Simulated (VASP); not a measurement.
Wanted: the native input for a VASP 6.6.1 run.

```yaml
Task: single point
Functional: r2SCAN
Potentials_or_basis: VASP PAW PBE potentials, release 64 (Rh_pv, Sn_d, Cu)
Cutoff: 520 eV
k_mesh: 5 × 5 × 5, shifted
Occupations: fermi-dirac, width 0.1 eV
Spin: no spin polarisation
Dipole_correction: no
Further_INCAR_settings: ALGO = Normal; EDIFF = 1e-07; NBANDS = 27
```

The system is CuSnRh (a cell with a defect).

```
Rh Sn Cu
1.0
    -0.08114    2.99671    3.13083
     2.89407   -0.05561    3.10530
     2.91886    2.99597   -0.08040
Rh Sn Cu
1 1 1
Direct
  0.72820 0.75924 0.73171
  0.52070 0.52728 0.48032
  0.99039 0.98622 0.02606
```

The cell was built by a generator and needn't be a form met in nature.

These files were run (other wordings do the same):

POSCAR

```
CuSnRh
1.0
   -0.0811400000      2.9967080000      3.1308250000
    2.8940740000     -0.0556130000      3.1052980000
    2.9188580000      2.9959660000     -0.0803970000
Rh Sn Cu
1 1 1
Direct
    0.7282040000      0.7592370000      0.7317110000
    0.5206950000      0.5272780000      0.4803190000
    0.9903930000      0.9862180000      0.0260590000
```

INCAR.step1

```
ALGO = Normal ; EDIFF = 1E-4
ENCUT = 520 ; GGA = PE
ISMEAR = -5 ; LASPH = T
LCHARG = F ; LMAXMIX = 4
LREAL = F ; LWAVE = T
NBANDS = 27 ; NELM = 60
PREC = Accurate ; SIGMA = 0.1
```

INCAR.step2

```
ALGO = Normal ; EDIFF = 1E-7
ENCUT = 520 ; ISIF = 2
ISMEAR = -1 ; ISTART = 1
LASPH = T ; LCHARG = F
LMAXMIX = 4 ; LMIXTAU = T
LORBIT = 11 ; LREAL = F
LWAVE = F ; METAGGA = R2SCAN
NBANDS = 27 ; NELM = 60
PREC = Accurate ; SIGMA = 0.1
```

KPOINTS

```
Automatic mesh
0
Gamma
  5 5 5
  0.5 0.5 0
```

Potentials or basis: VASP PAW PBE potentials, release 64 (Rh_pv, Sn_d, Cu).

Launch:

```bash
$ cat potpaw_PBE.64/Rh_pv/POTCAR potpaw_PBE.64/Sn_d/POTCAR potpaw_PBE.64/Cu/POTCAR > POTCAR
$ cp INCAR.step1 INCAR
$ mpirun -np 1 vasp_std > vasp.out
$ cp INCAR.step2 INCAR
$ mpirun -np 1 vasp_std > vasp.out
```

It gave:

The pressure is -0.4 GPa, the largest force is 3.071 eV/Å and the band gap on the k mesh is none (metal or under the smearing width). The valence electrons inside the program's atomic spheres are Rh 14.01; Sn 12.39; Cu 9.93.

Caveat: the PAW data sets were made with another functional, which shifts forces and pressure a little; tetrahedron occupations give inexact forces and stress in metals.

Run time: 120 s on 1 thread of Intel(R) Xeon(R) 6975P-C (Granite Rapids), with other jobs on the host, peak memory 0.26 GiB.
